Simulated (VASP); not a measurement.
# LaN (Pm-3m) in VASP: further runs

The runs below take LaN through single point, relaxation of cell and atoms, with PBE.

All numbers are computed with VASP 6.6.1; they aren't measurements. Logs are shortened: lines on timing, memory, paths and dates and some standing lists are left out, and cuts for length are marked.

## Step 1: The cell of the first run

The structure is cubic, space group Pm-3m (No. 221). Conventional cell: a = 3.173 Å, b = 3.173 Å, c = 3.173 Å, α = 90.00°, β = 90.00°, γ = 90.00°. La (site symmetry m-3m) has 8 N at 2.75 Å and 6 La at 3.17 Å within 3.6 Å. Within 3.6 Å of N (site symmetry m-3m) lie 8 La at 2.75 Å and 6 N at 3.17 Å.

## Step 2: Single point, PBE

Input file INCAR:

```
SYSTEM = LaN
  PREC = Accurate
  ENCUT = 600
  EDIFF = 1E-6
  ISMEAR = 0
  SIGMA = 0.1
  LREAL = .FALSE.
  LASPH = .TRUE.
  NELM = 200
  ALGO = Normal
  ISIF = 2
  LWAVE = .FALSE.
  LCHARG = .TRUE.
  GGA = PE
  LELF = .TRUE.
  LVHAR = .TRUE.
  NBANDS = 15
  GGA_COMPAT = .FALSE.
  LMAXMIX = 6
```

Input file KPOINTS:

```
regular mesh
0
G
  6 6 6
  0 0 0
```

Input file POSCAR:

```
LaN
1.0
    3.1730733023      0.0000000000      0.0000000000
    0.0000000000      3.1730733023      0.0000000000
    0.0000000000      0.0000000000      3.1730733023
La N
1 1
Direct
    0.5000000000      0.5000000000      0.5000000000
    0.0000000000      0.0000000000      0.0000000000
```

Potentials or basis: VASP PAW PBE potentials, release 64 (La, N).

Launch:

```console
> cat potpaw_PBE.64/La/POTCAR potpaw_PBE.64/N/POTCAR > POTCAR
> mpirun -np 1 vasp_std > vasp.out
```

OUTCAR:

```text
SYSTEM = LaN
   PREC = Accurate
   ENCUT = 600
   EDIFF = 1E-6
   ISMEAR = 0
   LREAL = .FALSE.
   LASPH = .TRUE.
   NELM = 200
   ISIF = 2
   GGA = PE

 ion  position               nearest neighbor table
   1  0.500  0.500  0.500-
   2  0.000  0.000  0.000-

  LATTYP: Found a simple cubic cell.
 ALAT       =     3.1730733023

  Lattice vectors:

 A1 = (   3.1730733023,   0.0000000000,   0.0000000000)
 A2 = (   0.0000000000,   3.1730733023,   0.0000000000)
 A3 = (   0.0000000000,   0.0000000000,   3.1730733023)

Analysis of symmetry for initial positions (statically):
=====================================================================
 Subroutine PRICEL returns:
 Original cell was already a primitive cell.

 Routine SETGRP: Setting up the symmetry group for a
 simple cubic supercell.

 Subroutine GETGRP returns: Found 48 space group operations
 (whereof 48 operations were pure point group operations)
 out of a pool of 48 trial point group operations.

The static configuration has the point symmetry O_h .

Analysis of symmetry for dynamics (positions and initial velocities):
=====================================================================
 Subroutine PRICEL returns:
 Original cell was already a primitive cell.

 Routine SETGRP: Setting up the symmetry group for a
 simple cubic supercell.

 Subroutine GETGRP returns: Found 48 space group operations
 (whereof 48 operations were pure point group operations)
 out of a pool of 48 trial point group operations.

The dynamic configuration has the point symmetry O_h .

 Subroutine INISYM returns: Found 48 space group operations
 (whereof 48 operations are pure point group operations),
 and found     1 'primitive' translations

----------------------------------------------------------------------------------------

                                     Primitive cell

  volume of cell :      31.9478

  direct lattice vectors                    reciprocal lattice vectors
     3.173073302  0.000000000  0.000000000     0.315151875  0.000000000  0.000000000
     0.000000000  3.173073302  0.000000000     0.000000000  0.315151875  0.000000000
     0.000000000  0.000000000  3.173073302     0.000000000  0.000000000  0.315151875

  length of vectors
     3.173073302  3.173073302  3.173073302     0.315151875  0.315151875  0.315151875

  position of ions in fractional coordinates (direct lattice)
     0.500000000  0.500000000  0.500000000
     0.000000000  0.000000000  0.000000000

  ion indices of the primitive-cell ions
   primitive index   ion index
                 1           1
                 2           2

----------------------------------------------------------------------------------------

 KPOINTS: regular mesh

Automatic generation of k-mesh.
 Grid dimensions read from file:
 generate k-points for:    6    6    6

 Generating k-lattice:

  Cartesian coordinates                     Fractional coordinates (reciprocal lattice)
     0.052525312  0.000000000  0.000000000     0.166666667  0.000000000  0.000000000
     0.000000000  0.052525312  0.000000000     0.000000000  0.166666667  0.000000000
     0.000000000  0.000000000  0.052525312     0.000000000  0.000000000  0.166666667

  Length of vectors
     0.052525312  0.052525312  0.052525312

  Shift w.r.t. Gamma in fractional coordinates (k-lattice)
     0.000000000  0.000000000  0.000000000

 Subroutine IBZKPT returns following result:
 ===========================================

 Found     20 irreducible k-points:

 Following reciprocal coordinates:
            Coordinates               Weight
  0.000000  0.000000  0.000000      1.000000
  0.166667  0.000000  0.000000      6.000000
  0.333333  0.000000  0.000000      6.000000
  0.500000  0.000000  0.000000      3.000000
  0.166667  0.166667  0.000000     12.000000
  0.333333  0.166667  0.000000     24.000000
[... 12 lines left out ...]
  0.500000  0.500000  0.333333      6.000000
  0.500000  0.500000  0.500000      1.000000
   k-points           NKPTS =     20   k-points in BZ     NKDIM =     20   number of bands    NBANDS=     15
   number of dos      NEDOS =    301   number of ions     NIONS =      2
   total plane-waves  NPLWV =  21952
   dimension x,y,z NGX =    28 NGY =   28 NGZ =   28
   dimension x,y,z NGXF=    56 NGYF=   56 NGZF=   56
   ions per type =               1   1
   NGX,Y,Z   is equivalent  to a cutoff of  14.67, 14.67, 14.67 a.u.
   NGXF,Y,Z  is equivalent  to a cutoff of  29.34, 29.34, 29.34 a.u.
 SYSTEM =  LaN
   PREC   = accura    normal or accurate (medium, high low for compatibility)
   ISTART =      0    job   : 0-new  1-cont  2-samecut
   ICHARG =      2    charge: 1-file 2-atom 10-const
   ISPIN  =      1    spin polarized calculation?
   LNONCOLLINEAR =      F non collinear calculations
   LSORBIT =      F    spin-orbit coupling
   LASPH  =      T    aspherical Exc in radial PAW
   ENCUT  =  600.0 eV  44.10 Ry    6.64 a.u.   6.34  6.34  6.34*2*pi/ulx,y,z
   NELM   =    200;   NELMIN=  2; NELMDL= -5     # of ELM steps
   EDIFF  = 0.1E-05   stopping-criterion for ELM
   LREAL  =      F    real-space projection
   EDIFFG = 0.1E-04   stopping-criterion for IOM
   NSW    =      0    number of steps for IOM
   IBRION =     -1    ionic relax: 0-MD 1-quasi-New 2-CG
   NFREE  =      0    steps in history (QN), initial steepest desc. (CG)
   ISIF   =      2    stress and relaxation
   ISYM   =      2    0-nonsym 1-usesym 2-fastsym
   POTIM  = 0.5000    time-step for ionic-motion
   TEBEG  =    0.0;   TEEND  =   0.0 temperature during run
   PSTRESS=    0.0 pullay stress
   NELECT =      16.0000    total number of electrons
   NUPDOWN=      -1.0000    fix difference up-down
   EMIN   =  10.00;   EMAX   =-10.00  energy-range for DOS
   EFERMI =   0.00;   METHOD = LEGACY
   ISMEAR =     0;   SIGMA  =   0.10  broadening in eV -4-tet -1-fermi 0-gaus
   EFERMI_NEDOS =   21; number of points for ismear=-14 and -15
   IALGO  =     38    algorithm
   IMIX   =      4    mixing-type and parameters
     AMIX     =   0.40;   BMIX     =  1.00
     AMIX_MAG =   1.60;   BMIX_MAG =  1.00
  volume/ion in A,a.u.               =      15.97       107.80
  Fermi-wavevector in a.u.,A,eV,Ry     =   1.300074  2.456784 22.996462  1.690192
  Thomas-Fermi vector in A             =   2.431296
   LORBIT       =      0    0 simple, 1 ext, 2 COOP (PROOUT), +10 PAW based schemes
   GGA     = PE    functional components
   LHFCALC =     F    Hartree Fock is set to
   AEXX    =    0.0000 exact exchange contribution
   IVDW    =     0    specifies the selected vdW correction
   LEPSILON=     F    determine dielectric tensor
   LRPA    =     F    only Hartree local field effects (RPA)
 non-spin polarized calculation
 Gauss-broadening in eV      SIGMA  =   0.10
  energy-cutoff  :      600.00
  volume of cell :       31.95
 maximum number of plane-waves:      1081
 NGX is ok and might be reduce to    28
   NGX = 13   NGY = 13   NGZ = 13

 number of electron      15.9999999 magnetization

 Free energy of the ion-electron system (eV)
  ---------------------------------------------------
  ext. energy  EPLUGINS =         0.00000000
  ---------------------------------------------------
  free energy    TOTEN  =       -14.67571772 eV

  energy without entropy =      -14.67177678  energy(sigma->0) =      -14.67374725

 E-fermi :   9.9296     XC(G=0): -11.5262

 val. band max:        9.9042675200   @ k =   0.1667   0.0000   0.0000
 cond. band min:      10.1781887810   @ k =   0.3333   0.0000   0.0000
 fundamental gap:      0.2739212610
 Fermi energy:         9.9296291005

 k-point     1 :       0.0000    0.0000    0.0000
  band No.  band energies     occupation
      1     -22.2342      2.00000
      2      -4.5850      2.00000
      3      -4.5850      2.00000
      4      -4.5850      2.00000
      5      -2.3811      2.00000
      6       9.4432      2.00000
      7       9.4432      2.00000
      8      10.1808      0.00038
      9      10.1808      0.00038
     10      10.1808      0.00038
     11      13.1945      0.00000
     12      13.1945      0.00000
     13      13.1945      0.00000
     14      13.8200      0.00000
     15      14.1765      0.00000

 k-point     2 :       0.1667    0.0000    0.0000
  band No.  band energies     occupation
      1     -22.1382      2.00000
      2      -5.7169      2.00000
      3      -4.4975      2.00000
      4      -4.4975      2.00000
      5      -1.6733      2.00000
      6       8.8811      2.00000
      7       9.6541      1.99990
      8       9.9043      1.28016
      9       9.9043      1.28016
     10      10.9388      0.00000
     11      13.0663      0.00000
     12      13.2269      0.00000
     13      13.2269      0.00000
     14      13.7663      0.00000
     15      14.0686      0.00000

 k-point     3 :       0.3333    0.0000    0.0000
  band No.  band energies     occupation
      1     -21.9359      2.00000
      2      -7.2278      2.00000
      3      -4.3149      2.00000
      4      -4.3149      2.00000
      5      -0.8409      2.00000
      6       7.3709      2.00000
      7       9.3040      2.00000
      8       9.3040      2.00000
      9      10.1782      0.00044
     10      12.5975      0.00000
     11      12.7072      0.00000
     12      13.3024      0.00000
     13      13.3024      0.00000
     14      13.6665      0.00000
     15      13.9803      0.00000
[... 271 lines left out ...]
 k-point    19 :       0.5000    0.5000    0.3333
  band No.  band energies     occupation
      1     -21.1884      2.00000
      2      -6.4786      2.00000
      3      -6.4786      2.00000
      4      -5.8092      2.00000
      5      -1.6032      2.00000
      6       6.4200      2.00000
      7       6.4200      2.00000
      8       6.5332      2.00000
      9      13.2982      0.00000
     10      13.2989      0.00000
     11      13.2989      0.00000
     12      13.7383      0.00000
     13      13.7881      0.00000
     14      13.7881      0.00000
     15      13.8626      0.00000

 k-point    20 :       0.5000    0.5000    0.5000
  band No.  band energies     occupation
      1     -21.0945      2.00000
      2      -6.3395      2.00000
      3      -6.3395      2.00000
      4      -6.3395      2.00000
      5      -1.3690      2.00000
      6       5.7774      2.00000
      7       5.7774      2.00000
      8       5.7774      2.00000
      9      13.3300      0.00000
     10      13.3300      0.00000
     11      13.3300      0.00000
     12      13.7483      0.00000
     13      13.8355      0.00000
     14      13.8355      0.00000
     15      13.8355      0.00000

------------------------ aborting loop because EDIFF is reached ----------------------------------------

  FORCE on cell =-STRESS in cart. coord.  units (eV):
  Direction    XX          YY          ZZ          XY          YZ          ZX
  --------------------------------------------------------------------------------------
  -------------------------------------------------------------------------------------
  Total       -0.1059527     -0.1059527     -0.1059527      0.0000000      0.0000000      0.0000000
  in kB       -5.3135203     -5.3135203     -5.3135203      0.0000000      0.0000000      0.0000000
  external PRESSURE =      -5.3135203 kB  Pullay stress =       0.0000000 kB

 VOLUME and BASIS-vectors are now :
 -----------------------------------------------------------------------------
  energy-cutoff  :      600.00
  volume of cell :       31.95
      direct lattice vectors                 reciprocal lattice vectors
     3.173073302  0.000000000  0.000000000     0.315151875  0.000000000  0.000000000
     0.000000000  3.173073302  0.000000000     0.000000000  0.315151875  0.000000000
     0.000000000  0.000000000  3.173073302     0.000000000  0.000000000  0.315151875

 POSITION                                       TOTAL-FORCE (eV/Angst)
 -----------------------------------------------------------------------------------
      1.58654      1.58654      1.58654         0.000000      0.000000      0.000000
      0.00000      0.00000      0.00000         0.000000      0.000000      0.000000
 -----------------------------------------------------------------------------------
    total drift:                               -0.000000      0.000000      0.000000

  FREE ENERGIE OF THE ION-ELECTRON SYSTEM (eV)
  ---------------------------------------------------
  free  energy   TOTEN  =       -14.6757177223 eV

  energy  without entropy=      -14.6717767758  energy(sigma->0) =      -14.67374725
```

Run time: 17 s. Hardware: 1 thread of Intel Xeon 6975P-C, shared host; peak memory 0.17 GiB.

Results:

```
Free energy            : -14.6757 eV
Pressure               : -0.5 GPa
Band gap on the k mesh : zero (band 8 reaches 10.18 eV, above the bottom of band 9 at 9.90 eV)
```

Caveat: spin-orbit coupling is left out, which moves the levels of the heavy elements.

## Step 3: Single point, PBE

This run uses another cell than the first one, of 20.88 Å³/atom, 1.307 times its volume.

Input file INCAR:

```
PREC = Accurate
ENCUT = 600
EDIFF = 1E-6
ISMEAR = 0
SIGMA = 0.1
LREAL = False
LASPH = True
NELM = 200
ALGO = Normal
ISIF = 2
LWAVE = False
LCHARG = True
GGA = PE
LELF = True
LVHAR = True
NBANDS = 15
GGA_COMPAT = False
LMAXMIX = 6
```

Input file KPOINTS:

```
regular mesh
0
Gamma
  6 6 6
```

Input file POSCAR:

```
LaN
1.0
    3.4691978800      0.0000000000      0.0000000000
    0.0000000000      3.4691978800      0.0000000000
    0.0000000000      0.0000000000      3.4691978800
La N
1 1
Direct
    0.5000000000      0.5000000000      0.5000000000
    0.0000000000      0.0000000000      0.0000000000
```

Potentials or basis: VASP PAW PBE potentials, release 64 (La, N).

Launch:

```console
> cat potpaw_PBE.64/La/POTCAR potpaw_PBE.64/N/POTCAR > POTCAR
> mpirun -np 1 vasp_std > vasp.out
```

OUTCAR:

```text
PREC = Accurate
   ENCUT = 600
   EDIFF = 1E-6
   ISMEAR = 0
   LREAL = False
   LASPH = True
   NELM = 200
   ISIF = 2
   GGA = PE

 ion  position               nearest neighbor table
   1  0.500  0.500  0.500-
   2  0.000  0.000  0.000-

  LATTYP: Found a simple cubic cell.
 ALAT       =     3.4691978800

  Lattice vectors:

 A1 = (   3.4691978800,   0.0000000000,   0.0000000000)
 A2 = (   0.0000000000,   3.4691978800,   0.0000000000)
 A3 = (   0.0000000000,   0.0000000000,   3.4691978800)

Analysis of symmetry for initial positions (statically):
=====================================================================
 Subroutine PRICEL returns:
 Original cell was already a primitive cell.

 Routine SETGRP: Setting up the symmetry group for a
 simple cubic supercell.

 Subroutine GETGRP returns: Found 48 space group operations
 (whereof 48 operations were pure point group operations)
 out of a pool of 48 trial point group operations.

The static configuration has the point symmetry O_h .

Analysis of symmetry for dynamics (positions and initial velocities):
[... 165 lines left out ...]
      2      -8.5235      2.00000
      3      -8.5235      2.00000
      4      -8.5235      2.00000
      5      -4.6757      2.00000
      6       6.9456      1.99802
      7       6.9456      1.99802
      8       7.2444      0.25730
      9       7.2444      0.25730
     10       7.2444      0.25730
     11       9.4434      0.00000
     12       9.4434      0.00000
     13       9.4434      0.00000
     14       9.8080      0.00000
[... 329 lines left out ...]
      2      -9.4548      2.00000
      3      -9.4548      2.00000
      4      -9.4548      2.00000
      5      -3.8838      2.00000
      6       4.1458      2.00000
      7       4.1458      2.00000
      8       4.1458      2.00000
      9       9.4544      0.00000
     10       9.4544      0.00000
     11       9.4544      0.00000
     12       9.7075      0.00000
     13       9.8083      0.00000
     14       9.8083      0.00000
     15       9.8083      0.00000

------------------------ aborting loop because EDIFF is reached ----------------------------------------

  FORCE on cell =-STRESS in cart. coord.  units (eV):
  Direction    XX          YY          ZZ          XY          YZ          ZX
  --------------------------------------------------------------------------------------
  -------------------------------------------------------------------------------------
  Total       -4.9167929     -4.9167929     -4.9167929      0.0000000     -0.0000000     -0.0000000
  in kB     -188.6710546   -188.6710546   -188.6710546      0.0000000     -0.0000000     -0.0000000
  external PRESSURE =    -188.6710546 kB  Pullay stress =       0.0000000 kB

 VOLUME and BASIS-vectors are now :
 -----------------------------------------------------------------------------
  energy-cutoff  :      600.00
  volume of cell :       41.75
      direct lattice vectors                 reciprocal lattice vectors
     3.469197880  0.000000000  0.000000000     0.288251070  0.000000000  0.000000000
     0.000000000  3.469197880  0.000000000     0.000000000  0.288251070  0.000000000
     0.000000000  0.000000000  3.469197880     0.000000000  0.000000000  0.288251070

 POSITION                                       TOTAL-FORCE (eV/Angst)
 -----------------------------------------------------------------------------------
      1.73460      1.73460      1.73460         0.000000      0.000000      0.000000
      0.00000      0.00000      0.00000         0.000000      0.000000      0.000000
 -----------------------------------------------------------------------------------
    total drift:                               -0.000000      0.000000      0.000000

  FREE ENERGIE OF THE ION-ELECTRON SYSTEM (eV)
  ---------------------------------------------------
  free  energy   TOTEN  =       -13.9388181877 eV

  energy  without entropy=      -13.9340298950  energy(sigma->0) =      -13.93642404
```

stdout:

```text
POSCAR found type information on POSCAR LaN
 POSCAR found :  2 types and       2 ions
 scaLAPACK will be used
 LDA part: xc-table for (Slater+PW92), standard interpolation
 POSCAR, INCAR and KPOINTS ok, starting setup
 FFT: planning ... GRIDC
 FFT: planning ... GRID_SOFT
 FFT: planning ... GRID
 WAVECAR not read
 entering main loop
```

Run time: 18 s. Hardware: 1 thread of Intel Xeon 6975P-C, shared host; peak memory 0.17 GiB.

What came out:

```yaml
Free_energy: -13.9388 eV
Pressure: -18.9 GPa
Band_gap_on_the_k_mesh: zero (band 8 reaches 7.24 eV, above the bottom of band 9 at 7.10 eV)
```

Levels at points of the mesh, in eV from the Fermi level:
| k point | band 4 | band 5 | band 6 | band 7 | band 8 | band 9 | band 10 | band 11 | band 12 | band 13 |
| --- | --- | --- | --- | --- | --- | --- | --- | --- | --- | --- |
| (0.00, 0.00, 0.00) | -15.69 | -11.84 | -0.22 | -0.22 | 0.08 | 0.08 | 0.08 | 2.28 | 2.28 | 2.28 |
| (0.50, 0.00, 0.00) | -15.54 | -10.91 | -2.88 | -0.61 | -0.61 | 0.54 | 1.90 | 2.07 | 2.35 | 2.35 |
| (0.50, 0.50, 0.00) | -15.41 | -11.47 | -1.00 | -1.00 | 0.04 | 1.06 | 1.92 | 2.20 | 2.20 | 2.57 |
| (0.50, 0.50, 0.50) | -16.62 | -11.05 | -3.02 | -3.02 | -3.02 | 2.29 | 2.29 | 2.29 | 2.54 | 2.64 |

Caveat: spin-orbit coupling is left out, which moves the levels of the heavy elements.

(Continued in part 2 of 3.)
